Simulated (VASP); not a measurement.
OSZICAR of a VASP run on FeO (space group Fm-3m):

### OSZICAR
```
       N       E                     dE             d eps       ncg     rms          rms(c)
DAV:   1     0.232945263662E+03    0.23295E+03   -0.11668E+04   432   0.155E+03
DAV:   2     0.195872380606E+01   -0.23099E+03   -0.22485E+03   432   0.386E+02
DAV:   3    -0.366000555564E+02   -0.38559E+02   -0.37171E+02   730   0.157E+02
DAV:   4    -0.381751409660E+02   -0.15751E+01   -0.15326E+01   618   0.310E+01
DAV:   5    -0.382081400357E+02   -0.32999E-01   -0.32263E-01   586   0.374E+00    0.208E+01
DAV:   6    -0.346894102015E+02    0.35187E+01   -0.66276E+01   666   0.112E+02    0.262E+01
DAV:   7    -0.328372690336E+02    0.18521E+01   -0.11318E+01   742   0.774E+01    0.119E+01
DAV:   8    -0.329253567196E+02   -0.88088E-01   -0.17147E+00   468   0.102E+01    0.737E+00
DAV:   9    -0.328615188495E+02    0.63838E-01   -0.23970E-01   822   0.892E+00    0.149E+00
DAV:  10    -0.328632862613E+02   -0.17674E-02   -0.48292E-02   648   0.515E+00    0.317E-01
DAV:  11    -0.328628554498E+02    0.43081E-03   -0.13382E-02   704   0.143E+00    0.965E-02
DAV:  12    -0.328629156761E+02   -0.60226E-04   -0.49604E-04   652   0.269E-01    0.518E-02
DAV:  13    -0.328629114599E+02    0.42163E-05   -0.74180E-05   588   0.108E-01    0.384E-02
DAV:  14    -0.328629114879E+02   -0.28037E-07   -0.16118E-05   600   0.101E-01    0.140E-02
DAV:  15    -0.328629115140E+02   -0.26072E-07   -0.55819E-06   428   0.347E-02
   1 F= -.32862912E+02 E0= -.32862905E+02  d E =-.124947E-04  mag=    -0.0000
```

Task: Which electronic solver shows in the log?

Result: It is blocked Davidson (ALGO = Normal, or the opening steps of other solvers). The INCAR had ALGO = Normal.

Task: How was spin treated?

Result: Collinear spin (ISPIN = 2): the summary line carries one mag value, 0.00 μB in the cell. This is the total, not a sign of non-magnetic iron: the run is antiferromagnetic, and the two iron moments of +3.36 and −3.36 μB cancel.

Task: Can the final energy be trusted as converged?

Result: The calculation finished and met its thresholds. It stopped with EDIFF = 1E-6, NELM = 100 (LDA (Ceperley-Alder, Perdew-Zunger), plane waves, VASP's LDA PAW potentials (set 64)).

The structure is a typed FeO crystal (Fm-3m). The cell was not relaxed at this level. The k-mesh is coarse (spacing up to 0.80 per Å, 2π included), so the numbers may not be converged in it. The run is one of a series of settings (KPOINTS 3×3×3 Γ-centred mesh against the base run), some of them coarse on purpose.
